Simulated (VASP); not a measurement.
These are RPBE GGA, VASP's PBE PAW potentials (set 64) (plane waves; VASP 6.6.1) values and carry that method's errors.

VASP input:

POSCAR:
```
CdI2
1.0
  2.2196697681  -3.8445811410   0.0000000000
  2.2196697681   3.8445811410   0.0000000000
  0.0000000000   0.0000000000   8.5014532589
Cd I
1 2
Cart
  0.0000000000   0.0000000000   0.0000000000
  2.2196697681   1.2815296101   1.7214219057
  2.2196697681  -1.2815296101   6.7800313532
```

INCAR:
```
ISMEAR = 0
ISIF = 3   # ions, shape and volume
LWAVE = .FALSE.
NSW = 60   # most ionic steps
LASPH = .TRUE.   # aspherical one-centre terms
SYSTEM = CdI2
IBRION = 2
LREAL = .FALSE.   # projection in real space or not
LCHARG = .FALSE.
NELM = 100   # most electronic steps
ALGO = Normal   # blocked Davidson
EDIFFG = -0.02   # ionic stop
GGA = RP
ENCUT = 520   # plane-wave cut-off (eV)
LMAXMIX = 4
EDIFF = 1E-6
PREC = Accurate
SIGMA = 0.05
```

**KPOINTS**
```
Automatic mesh
0
Gamma
5 5 3
0 0 0
```

POTCAR, in this order: Cd I (PBE.64 set). Program: vasp_std.

The resulting files:

OSZICAR:
```
       N       E                     dE             d eps       ncg     rms          rms(c)
DAV:   1     0.167173896695E+03    0.16717E+03   -0.11242E+04   408   0.127E+03
DAV:   2     0.514715146835E+01   -0.16203E+03   -0.15843E+03   516   0.269E+02
DAV:   3    -0.498184348265E+01   -0.10129E+02   -0.10110E+02   457   0.696E+01
DAV:   4    -0.517808709590E+01   -0.19624E+00   -0.19623E+00   646   0.893E+00
DAV:   5    -0.517889327523E+01   -0.80618E-03   -0.80617E-03   565   0.583E-01    0.536E+00
DAV:   6    -0.481262295958E+01    0.36627E+00   -0.75158E-01   436   0.807E+00    0.469E+00
DAV:   7    -0.478169138310E+01    0.30932E-01   -0.24727E-01   496   0.315E+00    0.211E+00
DAV:   8    -0.478272768945E+01   -0.10363E-02   -0.27730E-02   514   0.190E+00    0.410E-01
DAV:   9    -0.478286130795E+01   -0.13362E-03   -0.36185E-03   547   0.607E-01    0.101E-01
DAV:  10    -0.478281617576E+01    0.45132E-04   -0.66890E-04   490   0.258E-01    0.421E-02
DAV:  11    -0.478283125632E+01   -0.15081E-04   -0.16770E-04   529   0.954E-02    0.187E-02
DAV:  12    -0.478283086770E+01    0.38862E-06   -0.31211E-06   527   0.144E-02
   1 F= -.47828309E+01 E0= -.47828309E+01  d E =-.478283E+01
```

### OUTCAR
```
------------------------ aborting loop because EDIFF is reached ----------------------------------------
  FORCE on cell =-STRESS in cart. coord.  units (eV):
  Direction    XX          YY          ZZ          XY          YZ          ZX
  --------------------------------------------------------------------------------------
  Total       -0.0375027     -0.0375027      0.0349286     -0.0000000     -0.0000000      0.0000000
  in kB       -0.4141066     -0.4141066      0.3856839     -0.0000000     -0.0000000      0.0000000
  external PRESSURE =      -0.1475098 kB  Pullay stress =       0.0000000 kB
  volume of cell :      145.10
      direct lattice vectors                 reciprocal lattice vectors
     2.219669768 -3.844581141  0.000000000     0.225258733 -0.130053179  0.000000000
     2.219669768  3.844581141  0.000000000     0.225258733  0.130053179  0.000000000
     0.000000000  0.000000000  8.501453259     0.000000000  0.000000000  0.117626948
  FREE ENERGIE OF THE ION-ELECTRON SYSTEM (eV)
  ---------------------------------------------------
  free  energy   TOTEN  =        -4.7828308677 eV

  energy  without entropy=       -4.7828308677  energy(sigma->0) =       -4.78283087

 reached required accuracy - stopping structural energy minimisation
```
(Selected blocks of OUTCAR.)

File OUTCAR:
```
 val. band max:       -0.3206551998   @ k =   0.2000  -0.0000   0.0000

 cond. band min:       2.2335964584   @ k =   0.0000   0.0000   0.0000


 Fermi energy:        -0.0739710750

 k-point     1 :       0.0000    0.0000    0.0000
  band No.  band energies     occupation
      1     -11.7554      2.00000
      2     -11.3349      2.00000
      3      -7.6514      2.00000
      4      -7.6514      2.00000
      5      -7.5555      2.00000
      6      -7.5079      2.00000
      7      -7.5079      2.00000
      8      -3.1236      2.00000
      9      -0.6739      2.00000
     10      -0.5359      2.00000
     11      -0.5358      2.00000
     12      -0.3463      2.00000
     13      -0.3463      2.00000
     14       2.2336      0.00000
     15       4.3896      0.00000
     16       5.9805      0.00000
     17       5.9805      0.00000

 k-point     2 :       0.2000   -0.0000    0.0000
  band No.  band energies     occupation
      1     -11.6257      2.00000
      2     -11.3139      2.00000
      3      -7.6351      2.00000
      4      -7.5847      2.00000
      5      -7.5326      2.00000
      6      -7.5108      2.00000
      7      -7.5013      2.00000
      8      -3.1322      2.00000
      9      -1.5434      2.00000
     10      -0.9988      2.00000
     11      -0.9249      2.00000
     12      -0.6027      2.00000
     13      -0.3207      2.00000
     14       2.7949      0.00000
     15       4.8851      0.00000
     16       5.7166      0.00000
     17       6.4011      0.00000

 k-point     3 :       0.4000   -0.0000    0.0000
  band No.  band energies     occupation
      1     -11.3850      2.00000
      2     -11.2912      2.00000
      3      -7.6244      2.00000
      4      -7.5601      2.00000
      5      -7.4975      2.00000
      6      -7.4727      2.00000
      7      -7.4118      2.00000
      8      -3.4633      2.00000
      9      -2.4543      2.00000
     10      -1.4730      2.00000
     11      -1.3591      2.00000
...
```

Without a dispersion term in the relaxation, distances and binding between the weakly bound layers, chains or molecules are unreliable, and so is what depends on them. Unless said otherwise, spin-orbit coupling is left out, though it shifts the bands of the heavy elements here.

The compound is CdI2 in the 1T layered structure. It was relaxed first, which changed the volume by +36 %. The start is the result of an earlier pass.
